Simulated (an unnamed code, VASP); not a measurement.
# AlSnPb: VASP beside the unnamed code, part 2 of 2

Aim: how closely do two programs agree when they are given the same cell, functional and k mesh? The cell is taken from a series of runs on this material, whose earlier steps may have relaxed, scaled, displaced or heated it; both programs get it as it stands.

VASP 6.6.1 and the unnamed code.

So far: Set-up; the unnamed code: relaxation of cell and atoms, PBEsol; VASP: relaxation of cell and atoms, PBEsol.

## (3) VASP: relaxation of cell and atoms, PBEsol (continued)

Level of this step: VASP Kohn-Sham DFT of a periodic cell, PBEsol, VASP PAW PBE potentials, recommended; plane waves and PAW (Pb_d, Sn_d, Al) (VASP).

Numbers of over 12 decimals in the logs are rounded to 6 here.

OUTCAR, selected parts (step 3):

```text
 ion  position               nearest neighbor table
   1  0.000  0.000  0.000-   2 3.35   3 3.35   2 3.35   3 3.35   3 3.35   3 3.35   2 3.35   2 3.35
                             3 3.35   3 3.35   2 3.35   2 3.35
   2  0.333  0.667  0.500-   3 2.40   3 2.40   3 2.40   1 3.35   1 3.35   1 3.35   1 3.35   1 3.35
                             1 3.35
   3  0.667  0.333  0.500-   2 2.40   2 2.40   2 2.40   1 3.35   1 3.35   1 3.35   1 3.35   1 3.35
                             1 3.35

----------------------------------------------------------------------------------------

  volume of cell :      69.7693

  direct lattice vectors                    reciprocal lattice vectors
     4.153000000  0.000000000  0.000000000     0.240789791  0.139020050  0.000000000
    -2.076500000  3.596603502  0.000000000     0.000000000  0.278040101  0.000000000
     0.000000000  0.000000000  4.671000000     0.000000000  0.000000000  0.214086919

 Following reciprocal coordinates:
            Coordinates               Weight
  0.000000  0.000000  0.000000      1.000000
  0.142857  0.000000  0.000000      6.000000
  0.285714  0.000000  0.000000      6.000000
  0.428571  0.000000  0.000000      6.000000
  0.142857  0.142857  0.000000      6.000000
  0.285714  0.142857  0.000000     12.000000
  0.428571  0.142857  0.000000      6.000000
  0.285714  0.285714  0.000000      6.000000
  0.000000  0.000000  0.166667      2.000000
  0.142857  0.000000  0.166667     12.000000
  0.285714  0.000000  0.166667     12.000000
  0.428571  0.000000  0.166667     12.000000
  0.142857  0.142857  0.166667     12.000000
  0.285714  0.142857  0.166667     24.000000
  0.428571  0.142857  0.166667     12.000000
  0.285714  0.285714  0.166667     12.000000
  0.000000  0.000000  0.333333      2.000000
  0.142857  0.000000  0.333333     12.000000
  0.285714  0.000000  0.333333     12.000000
  0.428571  0.000000  0.333333     12.000000
[...]
8     -10.0841      2.00000
      9     -10.0771      2.00000
     10     -10.0632      2.00000
     11      -2.8802      2.00000
     12      -0.4187      2.00000
     13       1.8747      2.00000
     14       4.0426      2.00000
     15       6.0086      2.00000
     16       7.5271      0.00004
     17       8.0835      0.00000
     18       9.2255      0.00000
     19      10.5414      0.00000

 k-point    15 :       0.4286    0.1429    0.1667
  band No.  band energies     occupation
      1     -14.4393      2.00000
      2     -14.4279      2.00000
      3     -14.4210      2.00000
      4     -14.4150      2.00000
      5     -14.4137      2.00000
      6     -10.0955      2.00000
      7     -10.0856      2.00000
      8     -10.0846      2.00000
      9     -10.0754      2.00000
     10     -10.0610      2.00000
     11      -2.2836      2.00000
     12      -1.1326      2.00000
     13       1.5581      2.00000
     14       4.2730      2.00000
     15       5.8717      2.00000
     16       6.9289      1.54238
     17       8.1178      0.00000
     18      10.4281      0.00000
     19      10.9487      0.00000

 k-point    16 :       0.2857    0.2857    0.1667
  band No.  band energies     occupation
      1     -14.4382      2.00000
      2     -14.4268      2.00000
      3     -14.4227      2.00000
      4     -14.4151      2.00000
      5     -14.4138      2.00000
      6     -10.0941      2.00000
      7     -10.0870      2.00000
      8     -10.0821      2.00000
      9     -10.0735      2.00000
     10     -10.0651      2.00000
     11      -2.2055      2.00000
     12      -0.9406      2.00000
     13       0.8763      2.00000
     14       4.5426      2.00000
     15       6.1786      2.00000
     16       7.1396      0.09504
     17       8.4664      0.00000
     18       9.1414      0.00000
     19      11.0180      0.00000

 k-point    17 :       0.0000    0.0000    0.3333
  band No.  band energies     occupation
      1     -14.4368      2.00000
      2     -14.4289      2.00000
      3     -14.4289      2.00000
      4     -14.4150      2.00000
      5     -14.4150      2.00000
      6     -10.0898      2.00000
      7     -10.0898      2.00000
      8     -10.0746      2.00000
      9     -10.0746      2.00000
     10     -10.0671      2.00000
     11      -3.3957      2.00000
     12      -0.8003      2.00000
     13       6.0045      2.00000
     14       6.0045      2.00000
     15       6.1769      2.00000
     16       7.1455      0.08477
     17       7.4412      0.00024
     18       7.4412      0.00024
     19       9.5985      0.00000

 [... further k-points ...]

------------------------ aborting loop because EDIFF is reached ----------------------------------------

  FORCE on cell =-STRESS in cart. coord.  units (eV):
  Direction    XX          YY          ZZ          XY          YZ          ZX
  --------------------------------------------------------------------------------------
  augment   300.41128   300.41130   301.65174     0.00001     0.00000    -0.00000
  -------------------------------------------------------------------------------------
  Total        0.0051726      0.0051726      0.0121372      0.0000000      0.0000000      0.0000000
  in kB        0.1044530      0.1044530      0.2450917      0.0000000      0.0000000      0.0000000
  external PRESSURE =       0.1513326 kB  Pullay stress =       0.0000000 kB

 VOLUME and BASIS-vectors are now :
 -----------------------------------------------------------------------------
  energy-cutoff  :      600.00
  volume of cell :       79.34
      direct lattice vectors                 reciprocal lattice vectors
     4.657278776  0.000000000  0.000000000     0.214717660  0.123967299 -0.000000000
    -2.328639388  4.033321733 -0.000000000     0.000000000  0.247934597 -0.000000000
     0.000000000  0.000000000  4.223815475     0.000000000  0.000000000  0.236752767

 POSITION                                       TOTAL-FORCE (eV/Angst)
 -----------------------------------------------------------------------------------
      0.00000      0.00000      0.00000         0.000000      0.000000      0.000000
     -0.00000      2.68888      2.11191         0.000000     -0.000000     -0.000000
      2.32864      1.34444      2.11191        -0.000000      0.000000      0.000000
 -----------------------------------------------------------------------------------
    total drift:                                0.000001     -0.000001     -0.000000

  FREE ENERGIE OF THE ION-ELECTRON SYSTEM (eV)
  ---------------------------------------------------
  free  energy   TOTEN  =       -11.7091161350 eV

  energy  without entropy=      -11.6995279035  energy(sigma->0) =      -11.70432202

 reached required accuracy - stopping structural energy minimisation

[... 7 further parts left out ...]
```

CONTCAR:

```
AlSnPb
   1.00000000000000
     4.6572787764945280    0.0000000000000000    0.0000000000000000
    -2.3286393882472640    4.0333217330648186   -0.0000000000000000
     0.0000000000000000    0.0000000000000000    4.2238154753471866
  Pb              Sn              Al
     1     1     1
Direct
     0.0000000000000000    0.0000000000000000    0.0000000000000000
     0.3333333329999988    0.6666666670000012    0.5000000000000000
     0.6666666670000012    0.3333333329999988    0.5000000000000000
```

## (4) Side by side

Known differences besides the potentials themselves: the cutoff is 420 eV in the unnamed code and 600 eV in VASP; the unnamed code makes its cores anew for this functional, VASP keeps those of its PBE data sets; the unnamed code adds a Pulay correction to the stress that steers its cell, VASP none. Total energies have different zeros and are not compared.

Both answers:

```csv
quantity,unnamed code,VASP,difference
volume (Å³),79.40,79.34,+0.08 %
"edge a after relaxation, in the typed setting (Å)",4.660,4.657,+0.05 %
"edge c after relaxation, in the typed setting (Å)",4.222,4.224,-0.03 %
```

## (5) Outcome

```json
{
 "difference in volume (relaxation of cell and atoms, PBEsol)": "0.075 %"
}
```

In words: The difference in volume is 0.075 % (relaxation of cell and atoms, PBEsol), within the 1.2 % picked in this series as the mark of a large difference, as far as the stopping tolerances let one tell. Such differences can come from data sets, numerical settings and the points named under the comparisons, not from the functional's error against experiment.

[Lines on the potential files, build, host, timing and source positions are cut from VASP's logs without a mark.]

[Logs are printed without paths, hosts, clocks, repeated set-up lines and the standing remarks that a program may print on its own settings, such as how far it seeks lower states.]

[Hosts, paths, dates, database ids (printed as entryN), source tags and the programs' standing remarks are cut or masked in the printed files.]

[VASP runs that did not converge can be left out without a line of their own.]
